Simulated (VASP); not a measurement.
# RbLuS2 (P1) in VASP: notebook, part 2 of 3

VASP 6.6.1. The steps go on from the part before.

### 3 Single point, PBE

INCAR reads:

```
SYSTEM = RbLuS2
PREC = Accurate
ENCUT = 520
EDIFF = 1E-6
ISMEAR = -1
SIGMA = 0.1
LREAL = .False.
LASPH = .True.
NELM = 100
ALGO = Normal
ISIF = 2
LWAVE = .False.
LCHARG = .True.
GGA = PE
LELF = .True.
LVHAR = .True.
NBANDS = 31
```

KPOINTS reads:

```
Automatic mesh
0
Gamma
  4 4 2
  0 0 0
```

POSCAR reads:

```
RbLuS2
1.0
    1.9302230000      3.4733600000      0.0765010000
   -1.9972730000      3.5120710000      0.0754880000
    0.0242820000     -2.1610960000      7.7212490000
Lu S Rb
1 2 1
Direct
    0.4854122406      0.5371026808      0.4948443796
    0.2495031086      0.2650996556      0.7147164817
    0.7214654180      0.7562411235      0.2883960929
    0.0341041539      0.0048988736      0.9820758522
```

Potentials or basis: VASP PAW PBE potentials, release 64 (Lu, S, Rb_sv).

On the command line:

```sh
cat potpaw_PBE.64/Lu/POTCAR potpaw_PBE.64/S/POTCAR potpaw_PBE.64/Rb_sv/POTCAR > POTCAR
mpirun -np 1 vasp_std > vasp.out
```

OUTCAR:

```text
SYSTEM = RbLuS2
   PREC = Accurate
   ENCUT = 520
   EDIFF = 1E-6
   ISMEAR = -1
   LREAL = .False.
   LASPH = .True.
   NELM = 100
   ISIF = 2
   GGA = PE

 ion  position               nearest neighbor table
   1  0.485  0.537  0.495-   3 2.56   2 2.80   2 2.87   3 2.90   2 2.93   3 2.98   4 4.28   4 4.44
                             4 4.51   4 4.58   4 4.63   4 4.66
   2  0.250  0.265  0.715-   1 2.80   1 2.87   1 2.93   4 3.02   4 3.10   4 3.18
   3  0.721  0.756  0.288-   1 2.56   1 2.90   1 2.98   4 3.14   4 3.31   4 3.50
   4  0.034  0.005  0.982-   2 3.02   2 3.10   3 3.14   2 3.18   3 3.31   3 3.50   1 4.28   1 4.44
                             1 4.51   1 4.58   1 4.63   1 4.66

  LATTYP: Found a triclinic cell.
 ALAT       =     4.0409702528
 B/A-ratio  =     0.9719662992
 C/A-ratio  =     1.9841813814
 COS(alpha) =     0.0059331165
 COS(beta)  =     0.2177603140
 COS(gamma) =     0.5027929055

  Lattice vectors:

 A1 = (   1.9972730000,  -3.5120710000,  -0.0754880000)
 A2 = (   3.9274960000,  -0.0387110000,   0.0010130000)
 A3 = (   0.0242820000,  -2.1610960000,   7.7212490000)

Analysis of symmetry for initial positions (statically):
=====================================================================
 Subroutine PRICEL returns:
 Original cell was already a primitive cell.

 Routine SETGRP: Setting up the symmetry group for a
 triclinic supercell.

 Subroutine GETGRP returns: Found  1 space group operations
 (whereof  1 operations were pure point group operations)
 out of a pool of  2 trial point group operations.

The static configuration has the point symmetry C_1 .

Analysis of symmetry for dynamics (positions and initial velocities):
=====================================================================
 Subroutine PRICEL returns:
 Original cell was already a primitive cell.

 Routine SETGRP: Setting up the symmetry group for a
 triclinic supercell.

 Subroutine GETGRP returns: Found  1 space group operations
 (whereof  1 operations were pure point group operations)
 out of a pool of  2 trial point group operations.

The dynamic configuration has the point symmetry C_1 .

 Subroutine INISYM returns: Found  1 space group operations
 (whereof  1 operations are pure point group operations),
 and found     1 'primitive' translations

----------------------------------------------------------------------------------------

                                     Primitive cell

  volume of cell :     106.5521

  direct lattice vectors                    reciprocal lattice vectors
     1.930223000  3.473360000  0.076501000     0.256031614  0.144748645  0.039708441
    -1.997273000  3.512071000  0.075488000    -0.253246986  0.139855262  0.039940428
     0.024282000 -2.161096000  7.721249000    -0.000060815 -0.002801465  0.128728816

  length of vectors
     3.974398435  4.040970253  8.018017938     0.296784632  0.292042408  0.128759310

  position of ions in fractional coordinates (direct lattice)
     0.485412241  0.537102681  0.494844380
     0.249503109  0.265099656  0.714716482
     0.721465418  0.756241123  0.288396093
     0.034104154  0.004898874  0.982075852

[... 26 lines left out ...]
     0.000000000  0.000000000  0.000000000

 Subroutine IBZKPT returns following result:
 ===========================================

 Found     20 irreducible k-points:

 Following reciprocal coordinates:
            Coordinates               Weight
  0.000000  0.000000  0.000000      1.000000
  0.250000  0.000000  0.000000      2.000000
  0.500000  0.000000  0.000000      1.000000
 -0.000000  0.250000 -0.000000      2.000000
  0.250000  0.250000  0.000000      2.000000
  0.500000  0.250000  0.000000      2.000000
[... 12 lines left out ...]
  0.250000  0.500000  0.500000      2.000000
  0.500000  0.500000  0.500000      1.000000
   k-points           NKPTS =     20   k-points in BZ     NKDIM =     20   number of bands    NBANDS=     31
   number of dos      NEDOS =    301   number of ions     NIONS =      4
   total plane-waves  NPLWV =  54000
   dimension x,y,z NGX =    30 NGY =   30 NGZ =   60
   dimension x,y,z NGXF=    60 NGYF=   60 NGZF=  120
   ions per type =               1   2   1
   NGX,Y,Z   is equivalent  to a cutoff of  12.55, 12.34, 12.44 a.u.
   NGXF,Y,Z  is equivalent  to a cutoff of  25.10, 24.68, 24.88 a.u.
 SYSTEM =  RbLuS2
   PREC   = accura    normal or accurate (medium, high low for compatibility)
   ISTART =      0    job   : 0-new  1-cont  2-samecut
   ICHARG =      2    charge: 1-file 2-atom 10-const
   ISPIN  =      1    spin polarized calculation?
   LNONCOLLINEAR =      F non collinear calculations
   LSORBIT =      F    spin-orbit coupling
   LASPH  =      T    aspherical Exc in radial PAW
   ENCUT  =  520.0 eV  38.22 Ry    6.18 a.u.   7.39  7.51 14.91*2*pi/ulx,y,z
   NELM   =    100;   NELMIN=  2; NELMDL= -5     # of ELM steps
   EDIFF  = 0.1E-05   stopping-criterion for ELM
   LREAL  =      F    real-space projection
   EDIFFG = 0.1E-04   stopping-criterion for IOM
   NSW    =      0    number of steps for IOM
   IBRION =     -1    ionic relax: 0-MD 1-quasi-New 2-CG
   NFREE  =      0    steps in history (QN), initial steepest desc. (CG)
   ISIF   =      2    stress and relaxation
   ISYM   =      2    0-nonsym 1-usesym 2-fastsym
   POTIM  = 0.5000    time-step for ionic-motion
   TEBEG  =    0.0;   TEEND  =   0.0 temperature during run
   PSTRESS=    0.0 pullay stress
   NELECT =      46.0000    total number of electrons
   NUPDOWN=      -1.0000    fix difference up-down
   EMIN   =  10.00;   EMAX   =-10.00  energy-range for DOS
   EFERMI =   0.00;   METHOD = LEGACY
   ISMEAR =    -1;   SIGMA  =   0.10  broadening in eV -4-tet -1-fermi 0-gaus
   EFERMI_NEDOS =   21; number of points for ismear=-14 and -15
   IALGO  =     38    algorithm
   IMIX   =      4    mixing-type and parameters
     AMIX     =   0.40;   BMIX     =  1.00
     AMIX_MAG =   1.60;   BMIX_MAG =  1.00
  volume/ion in A,a.u.               =      26.64       179.76
  Fermi-wavevector in a.u.,A,eV,Ry     =   1.237295  2.338149 20.829159  1.530900
  Thomas-Fermi vector in A             =   2.371868
   LORBIT       =      0    0 simple, 1 ext, 2 COOP (PROOUT), +10 PAW based schemes
   GGA     = PE    functional components
   LHFCALC =     F    Hartree Fock is set to
   AEXX    =    0.0000 exact exchange contribution
   IVDW    =     0    specifies the selected vdW correction
   LEPSILON=     F    determine dielectric tensor
   LRPA    =     F    only Hartree local field effects (RPA)
 non-spin polarized calculation
  energy-cutoff  :      520.00
  volume of cell :      106.55
 maximum number of plane-waves:      2889
 NGX is ok and might be reduce to    30
   NGX = 15   NGY = 15   NGZ = 29

 number of electron      46.0000000 magnetization

 Free energy of the ion-electron system (eV)
  ---------------------------------------------------
  ext. energy  EPLUGINS =         0.00000000
  ---------------------------------------------------
  free energy    TOTEN  =       -20.35397666 eV

  energy without entropy =      -20.35395570  energy(sigma->0) =      -20.35396618

 E-fermi :   2.6773     XC(G=0):  -9.1982

 val. band max:        1.7650144170   @ k =   0.0000   0.0000   0.0000
 cond. band min:       3.5612520859   @ k =   0.5000   0.5000   0.0000
 fundamental gap:      1.7962376689
 Fermi energy:         2.6773075847

 k-point     1 :       0.0000    0.0000    0.0000
  band No.  band energies     occupation
      1     -53.8372      2.00000
      2     -24.4909      2.00000
      3     -24.4813      2.00000
      4     -24.3966      2.00000
      5     -24.0337      2.00000
      6      -9.8207      2.00000
[... 669 lines left out ...]
     30       7.9201      0.00000
     31       8.4916      0.00000

------------------------ aborting loop because EDIFF is reached ----------------------------------------

  FORCE on cell =-STRESS in cart. coord.  units (eV):
  Direction    XX          YY          ZZ          XY          YZ          ZX
  --------------------------------------------------------------------------------------
  -------------------------------------------------------------------------------------
  Total        0.1034390     -0.3027970     -1.7628553      0.2350680     -2.3798714     -0.0034688
  in kB        1.5553664     -4.5530253    -26.5072785      3.5346144    -35.7850790     -0.0521593
  external PRESSURE =      -9.8349791 kB  Pullay stress =       0.0000000 kB

 VOLUME and BASIS-vectors are now :
 -----------------------------------------------------------------------------
  energy-cutoff  :      520.00
  volume of cell :      106.55
      direct lattice vectors                 reciprocal lattice vectors
     1.930223000  3.473360000  0.076501000     0.256031614  0.144748645  0.039708441
    -1.997273000  3.512071000  0.075488000    -0.253246986  0.139855262  0.039940428
     0.024282000 -2.161096000  7.721249000    -0.000060815 -0.002801465  0.128728816

 POSITION                                       TOTAL-FORCE (eV/Angst)
 -----------------------------------------------------------------------------------
     -0.12377      2.50295      3.89850         0.036402     -0.496975      0.497099
     -0.03053      0.25309      5.55760        -0.006397     -0.292163     -1.913029
     -0.11083      4.53863      2.33906         0.156452      1.076951      0.990938
      0.07989     -1.98670      7.58583        -0.186458     -0.287812      0.424992
 -----------------------------------------------------------------------------------
    total drift:                                0.000525     -0.000092      0.000345

  FREE ENERGIE OF THE ION-ELECTRON SYSTEM (eV)
  ---------------------------------------------------
  free  energy   TOTEN  =       -20.3539766596 eV

  energy  without entropy=      -20.3539557046  energy(sigma->0) =      -20.35396618
```

Wall time 81 s (1 thread of Intel Xeon Platinum 8488C (Sapphire Rapids), shared host); peak memory 0.25 GiB.

What came out:

```
Free energy            : -20.3540 eV
Pressure               : -1.0 GPa
Largest force          : 1.935 eV/Å
Band gap on the k mesh : 1.80 eV, indirect (least direct gap 2.44 eV)
```

Forces on the atoms (eV/Å):
```
Lu   0.036 -0.497  0.497
S   -0.006 -0.292 -1.913
S    0.156  1.077  0.991
Rb  -0.186 -0.288  0.425
```

Caveat: the k mesh is coarse (spacing up to 0.47 Å⁻¹), so the values aren't converged; spin-orbit coupling is left out, which moves the levels of the heavy elements; forces of over 1 eV/Å show positions far from the minimum, so gaps and moduli don't describe the material at rest.

### 4 Single point, PBE

INCAR reads:

```
  ALGO = Normal
  EDIFF = 1E-6
  ENCUT = 520
  GGA = PE
  ISIF = 2
  ISMEAR = -1
  LASPH = True
  LCHARG = False
  LREAL = False
  LWAVE = False
  NBANDS = 31
  NELM = 100
  PREC = Accurate
  SIGMA = 0.1
```

KPOINTS reads:

```
k-points
0
Gamma
  4 4 2
```

POSCAR reads:

```
RbLuS2
1.0
    1.9302230000      3.4733600000      0.0765010000
   -1.9972730000      3.5120710000      0.0754880000
    0.0242820000     -2.1610960000      7.7212490000
Lu S Rb
1 2 1
Direct
    0.4824151838      0.5338838621      0.4961675153
    0.2398117344      0.2569215872      0.6935352902
    0.7120237129      0.7730533402      0.2977109304
    0.0259911807      0.0039120018      0.9765489158
```

On the command line:

```sh
cat potpaw_PBE.64/Lu/POTCAR potpaw_PBE.64/S/POTCAR potpaw_PBE.64/Rb_sv/POTCAR > POTCAR
mpirun -np 1 vasp_std > vasp.out
```

It took 95 s on 1 thread of Intel Xeon Platinum 8488C (Sapphire Rapids), shared host; peak memory 0.25 GiB.

It converged, with:

* Free energy: -20.6190 eV
* Pressure: 0.1 GPa
* Largest force: 1.190 eV/Å
* Band gap on the k mesh: 1.93 eV, indirect (least direct gap 2.66 eV)

Forces on the atoms (eV/Å):
```
Lu   0.066 -0.404 -0.105
S   -0.105 -0.516 -0.635
S    0.188  1.137  0.293
Rb  -0.149 -0.217  0.447
```

Stress tensor (GPa, compression positive):
```
 0.31  0.29 -0.26
 0.29  0.57 -3.99
-0.26 -3.99 -0.60
```

Levels at points of the mesh, in eV from the valence-band top:
| k point | band 20 | band 21 | band 22 | band 23 | band 24 | band 25 | band 26 | band 27 |
| --- | --- | --- | --- | --- | --- | --- | --- | --- |
| (0.00, 0.00, 0.00) | -1.43 | -0.51 | -0.26 | 0.00 | 2.93 | 3.11 | 3.62 | 3.91 |
| (0.50, 0.00, 0.00) | -1.85 | -1.60 | -1.19 | -1.04 | 2.55 | 4.08 | 5.31 | 5.64 |
| (0.00, 0.50, 0.00) | -1.75 | -1.43 | -1.34 | -0.91 | 2.53 | 4.14 | 5.10 | 5.66 |
| (0.50, 0.50, 0.00) | -1.76 | -1.33 | -1.26 | -0.72 | 1.93 | 4.53 | 5.24 | 5.37 |
| (0.00, 0.00, 0.50) | -1.39 | -1.23 | -0.36 | -0.09 | 3.15 | 3.63 | 3.93 | 4.04 |
| (0.50, 0.00, 0.50) | -2.00 | -1.79 | -0.94 | -0.82 | 2.19 | 4.62 | 5.24 | 5.45 |
| (0.00, 0.50, 0.50) | -1.94 | -1.59 | -0.93 | -0.83 | 2.20 | 4.50 | 5.30 | 5.38 |
| (0.50, 0.50, 0.50) | -1.73 | -1.42 | -1.22 | -0.80 | 2.29 | 4.27 | 4.94 | 5.44 |

Caveat: the k mesh is coarse (spacing up to 0.47 Å⁻¹), so the values aren't converged; spin-orbit coupling is left out, which moves the levels of the heavy elements; forces of over 1 eV/Å show positions far from the minimum, so gaps and moduli don't describe the material at rest. A k mesh can miss the band edges.

(Continued in part 3 of 3.)
